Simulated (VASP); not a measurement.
Cost and result of VASP (PAW) for the lattice constant a of In (bct). Static lattice. The cost counts the five points of the equation of state, each on the mesh and cut-off of its row, so the ratios hold those differences too. With PBE it took about 9 core-minutes. The timings are rough (shared machines, no repeats); factors under 2 mean little.

| level | k-mesh | cut-off (eV) | lattice constant a (Å) | cost over PBE |
|---|---|---|---|---|
| PBE | 16×16×16 | 520 | 3.270 | reference |
| PBEsol | 16×16×16 | 520 | 3.190 | within a factor of 2 |
| LDA | 16×16×16 | 520 | ___ | within a factor of 2 |
| optB86b-vdW | 16×16×16 | 520 | 3.233 | within a factor of 2 |
| r2SCAN | 16×16×16 | 520 | ___ | ___ |

### Question
Complete the blanks.

### Answer

- LDA, lattice constant a (Å): 3.149
- r2SCAN, lattice constant a (Å): 3.217
- r2SCAN, cost over PBE: about 7 times

Left out are levels that failed, ran on another kind of processor or have no fit band path; at most nine are shown.

The compound is In in the bct structure.
